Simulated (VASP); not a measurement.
Runs of VASP 6.6.1 on ZrBr3. It takes space group P6_3/mcm (No. 193, hexagonal). The conventional cell has a = 7.514 Å, b = 7.514 Å, c = 6.268 Å, α = 90.00°, β = 90.00°, γ = 120.00°. Zr (site symmetry -3m) is surrounded by 6 Br at 2.71 Å. Br (site symmetry m2m) has 2 Zr at 2.71 Å as nearest neighbours. The cell was built by a generator and needn't be a form met in nature.

```csv
cell,k mesh,smearing,gap on the mesh (eV),pressure (GPa),largest force (eV/Å)
"P6_3/mcm, 38.31 Å³/atom",4 × 4 × 4,gaussian 0.03 eV,none,-0.5,(b)
"R-3, 33.22 Å³/atom",6 × 6 × 6,gaussian 0.1 eV,none,-0.7,(a)
"C2/m, 35.02 Å³/atom",6 × 6 × 4,gaussian 0.1 eV,0.64,-0.6,0.12
"P-31m, 33.5 Å³/atom",6 × 6 × 4,gaussian 0.1 eV,none,-0.7,(c)
"P6_3/m, 42.96 Å³/atom",4 × 4 × 8,gaussian 0.1 eV,none,-0.4,0.03
```

Alike in all rows: task single point; level r2SCAN; potentials or basis VASP PAW PBE potentials, release 64 (Zr_sv, Br); no spin polarisation; cutoff (eV) 520.

Task: Fill in the values left out.

Result: (a) 0.08; (b) 0.04; (c) 0.07.

Caveats: the PAW data sets were made with another functional, which shifts forces and pressure a little.

A k mesh can miss the band edges, and the runs leave out spin-orbit coupling on Br, Zr.

A gap of «none» marks a metal or a gap under the smearing width.

Runs at the PBE level aren't shown here.

Run times: 5 timed runs behind this (r2SCAN single point; inputs of 8 atoms) took 5.3 to 28 min of wall time each (median 9.7 min), on 4 MPI ranks of Intel Xeon Platinum 8488C (Sapphire Rapids). Launch command: `mpirun -np 4 vasp_std > vasp.out`. The hosts were shared with other jobs, which can slow a run.
